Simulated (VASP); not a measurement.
Method: PBEsol GGA, VASP's PBE PAW potentials (set 64) (plane waves; VASP).

A VASP calculation is set up with these files.

**POSCAR**
```
Mg(001) slab
1
    3.1909174511     0.0000000000     0.0000000000
   -1.5954587255     2.7634160252     0.0000000000
    0.0000000000     0.0000000000    24.8415006507
Mg
4
Direct
  0.6666670000   0.3333330000   0.3462820000
  0.6666670000   0.3333330000   0.5512390000
  0.3333330000   0.6666670000   0.4487610000
  0.3333330000   0.6666670000   0.6537180000
```

INCAR:
```
SIGMA = 0.1
NSW = 50   ! most ionic steps
LASPH = .TRUE.
NELM = 100
EDIFF = 1E-5   ! SCF stop (eV)
SYSTEM = Mg(001) slab
ISMEAR = 1   ! Methfessel-Paxton
IDIPOL = 3
LWAVE = .TRUE.
LCHARG = .FALSE.
ISIF = 2   ! forces and stress, cell fixed
IBRION = 2   ! conjugate gradients
EDIFFG = -0.03   ! ionic stop
PREC = Normal
ALGO = Normal
LREAL = .FALSE.   ! projection in real space or not
LDIPOL = .TRUE.
ENCUT = 400
GGA = PS
DIPOL = 0.5 0.5 0.5
NELMIN = 4
```

File KPOINTS:
```
Automatic mesh
0
Gamma
10 10 1
0 0 0
```

POTCAR, in this order: Mg (PBE.64 set). Program: vasp_std.

The run wrote:

**OSZICAR**
```
       N       E                     dE             d eps       ncg     rms          rms(c)
DAV:   1     0.112478901315E+02    0.11248E+02   -0.21048E+03   224   0.529E+02
DAV:   2    -0.617413846413E+01   -0.17422E+02   -0.16937E+02   344   0.594E+01
DAV:   3    -0.638327317594E+01   -0.20913E+00   -0.20837E+00   304   0.100E+01
DAV:   4    -0.638509830454E+01   -0.18251E-02   -0.18250E-02   384   0.979E-01
DAV:   5    -0.638511135047E+01   -0.13046E-04   -0.13046E-04   320   0.779E-02    0.156E+00
DAV:   6    -0.624590765328E+01    0.13920E+00   -0.10212E+00   256   0.285E+00    0.927E-01
DAV:   7    -0.622058322997E+01    0.25324E-01   -0.10177E-01   296   0.129E+00    0.540E-01
DAV:   8    -0.621159434507E+01    0.89889E-02   -0.43149E-02   288   0.846E-01    0.107E-01
DAV:   9    -0.621128379976E+01    0.31055E-03   -0.57399E-03   256   0.338E-01    0.305E-02
DAV:  10    -0.621129931327E+01   -0.15514E-04   -0.53513E-04   328   0.114E-01    0.175E-02
DAV:  11    -0.621136925501E+01   -0.69942E-04   -0.27366E-04   280   0.649E-02    0.939E-03
DAV:  12    -0.621138033019E+01   -0.11075E-04   -0.81314E-05   288   0.333E-02    0.459E-03
DAV:  13    -0.621140826798E+01   -0.27938E-04   -0.52558E-05   280   0.241E-02    0.220E-03
DAV:  14    -0.621142046392E+01   -0.12196E-04   -0.51040E-06   240   0.937E-03    0.170E-03
DAV:  15    -0.621143098540E+01   -0.10521E-04   -0.51820E-06   240   0.842E-03    0.481E-04
DAV:  16    -0.621143334173E+01   -0.23563E-05   -0.28885E-07   208   0.269E-03
   1 F= -.62114333E+01 E0= -.62106858E+01  d E =-.621143E+01
       N       E                     dE             d eps       ncg     rms          rms(c)
DAV:   1    -0.621318923952E+01   -0.17583E-02   -0.43188E-03   232   0.445E-01    0.118E-02
DAV:   2    -0.621319390781E+01   -0.46683E-05   -0.21031E-04   272   0.865E-02    0.599E-03
DAV:   3    -0.621319492358E+01   -0.10158E-05   -0.16547E-05   256   0.258E-02    0.401E-03
DAV:   4    -0.621319608871E+01   -0.11651E-05   -0.30704E-06   184   0.115E-02
   2 F= -.62131961E+01 E0= -.62125195E+01  d E =-.176275E-02
       N       E                     dE             d eps       ncg     rms          rms(c)
DAV:   1    -0.621779574191E+01   -0.46008E-02   -0.38998E-02   232   0.133E+00    0.348E-02
DAV:   2    -0.621783636031E+01   -0.40618E-04   -0.19048E-03   288   0.259E-01    0.177E-02
DAV:   3    -0.621783797645E+01   -0.16161E-05   -0.12593E-04   288   0.695E-02    0.118E-02
DAV:   4    -0.621783766961E+01    0.30683E-06   -0.21003E-05   280   0.278E-02
   3 F= -.62178377E+01 E0= -.62173282E+01  d E =-.640433E-02
       N       E                     dE             d eps       ncg     rms          rms(c)
DAV:   1    -0.622447228558E+01   -0.66343E-02   -0.15560E-01   232   0.265E+00    0.654E-02
DAV:   2    -0.622460438859E+01   -0.13210E-03   -0.77439E-03   280   0.513E-01    0.334E-02
DAV:   3    -0.622462709663E+01   -0.22708E-04   -0.44783E-04   304   0.137E-01    0.218E-02
DAV:   4    -0.622463928178E+01   -0.12185E-04   -0.59374E-05   328   0.485E-02    0.348E-03
DAV:   5    -0.622463955635E+01   -0.27457E-06   -0.76426E-06   272   0.144E-02
   4 F= -.62246396E+01 E0= -.62241161E+01  d E =-.132062E-01
       N       E                     dE             d eps       ncg     rms          rms(c)
DAV:   1    -0.622992101810E+01   -0.52817E-02   -0.61361E-01   232   0.526E+00    0.122E-01
DAV:   2    -0.623046694373E+01   -0.54593E-03   -0.25350E-02   272   0.978E-01    0.627E-02
DAV:   3    -0.623064012629E+01   -0.17318E-03   -0.15308E-03   328   0.265E-01    0.372E-02
DAV:   4    -0.623071451658E+01   -0.74390E-04   -0.12514E-04   320   0.717E-02    0.102E-02
DAV:   5    -0.623072333346E+01   -0.88169E-05   -0.20248E-05   272   0.238E-02
   5 F= -.62307233E+01 E0= -.62297718E+01  d E =-.192900E-01
```

### OUTCAR
```
------------------------ aborting loop because EDIFF is reached ----------------------------------------
  FORCE on cell =-STRESS in cart. coord.  units (eV):
  Direction    XX          YY          ZZ          XY          YZ          ZX
  --------------------------------------------------------------------------------------
  Total       -1.6490131     -1.6490136      0.0781241     -0.0000000      0.0000000     -0.0000000
  in kB      -12.0613246    -12.0613286      0.5714206     -0.0000000      0.0000000     -0.0000000
  external PRESSURE =      -7.8504109 kB  Pullay stress =       0.0000000 kB
  volume of cell :      219.05
      direct lattice vectors                 reciprocal lattice vectors
     3.190917451  0.000000000  0.000000000     0.313389492  0.180935478  0.000000000
    -1.595458725  2.763416025  0.000000000     0.000000000  0.361870956  0.000000000
     0.000000000  0.000000000 24.841500651     0.000000000  0.000000000  0.040255217
 POSITION                                       TOTAL-FORCE (eV/Angst)
 -----------------------------------------------------------------------------------
      1.59546      0.92114      8.46641         0.000000      0.000000     -0.008182
      1.59546      0.92114     13.74563        -0.000000     -0.000000      0.003011
     -0.00000      1.84228     11.09587        -0.000000      0.000000     -0.003011
     -0.00000      1.84228     16.37509        -0.000000     -0.000000      0.008182
 -----------------------------------------------------------------------------------
    total drift:                               -0.000000     -0.000000      0.000000
  FREE ENERGIE OF THE ION-ELECTRON SYSTEM (eV)
  ---------------------------------------------------
  free  energy   TOTEN  =        -6.2307233335 eV

  energy  without entropy=       -6.2278688282  energy(sigma->0) =       -6.22977183

 reached required accuracy - stopping structural energy minimisation
```
(Selected blocks of OUTCAR.)

**CONTCAR**
```
Mg(001) slab
   1.00000000000000
     3.1909174510999998    0.0000000000000000    0.0000000000000000
    -1.5954587254999999    2.7634160252000002    0.0000000000000000
     0.0000000000000000    0.0000000000000000   24.8415006506999987
  Mg
     4
Direct
     0.6666669999999968    0.3333330000000032    0.3408172242320603
     0.6666669999999968    0.3333330000000032    0.5533334500633730
     0.3333330000000032    0.6666669999999968    0.4466665499366270
     0.3333330000000032    0.6666669999999968    0.6591827757679396
```

### OUTCAR
```
 val. band max:       -1.1970248173   @ k =   0.4000  -0.0000   0.0000

 cond. band min:      -0.8587077797   @ k =   0.5000  -0.0000   0.0000


 Fermi energy:        -0.8922850515

 k-point     1 :       0.0000    0.0000    0.0000
  band No.  band energies     occupation
      1      -7.6888      2.00000
      2      -6.9036      2.00000
      3      -5.6306      2.00000
      4      -3.9078      2.00000
      5      -2.1456      2.00000
      6       0.0191     -0.00000
      7       1.7020      0.00000
      8       2.6569      0.00000

 k-point     2 :       0.1000   -0.0000    0.0000
  band No.  band energies     occupation
      1      -7.4918      2.00000
      2      -6.7077      2.00000
      3      -5.4363      2.00000
      4      -3.7142      2.00000
      5      -1.9614      2.00000
      6       0.2045     -0.00000
      7       1.8901      0.00000
      8       2.8484      0.00000

 k-point     3 :       0.2000   -0.0000    0.0000
  band No.  band energies     occupation
      1      -6.9033      2.00000
      2      -6.1225      2.00000
      3      -4.8561      2.00000
      4      -3.1375      2.00000
      5      -1.4087      2.00000
      6       0.7496     -0.00000
      7       2.4397      0.00000
      8       3.4117      0.00000

 k-point     4 :       0.3000    0.0000    0.0000
  band No.  band energies     occupation
      1      -5.9304      2.00000
      2      -5.1556      2.00000
      3      -3.8987      2.00000
      4      -2.1955      2.00000
      5      -0.4887     -0.00000
      6       1.3146      0.00000
      7       2.0698      0.00000
      8       2.2833      0.00000

 k-point     5 :       0.4000   -0.0000    0.0000
  band No.  band energies     occupation
      1      -4.5858      2.00000
      2      -3.8213      2.00000
      3      -2.5890      2.00000
      4      -1.1970      2.00014
      5      -0.4427     -0.00000
      6      -0.0169     -0.00000
      7       0.7828     -0.00000
...
```

The cell is a thin slab with vacuum, built from Mg (hcp): (001) face.
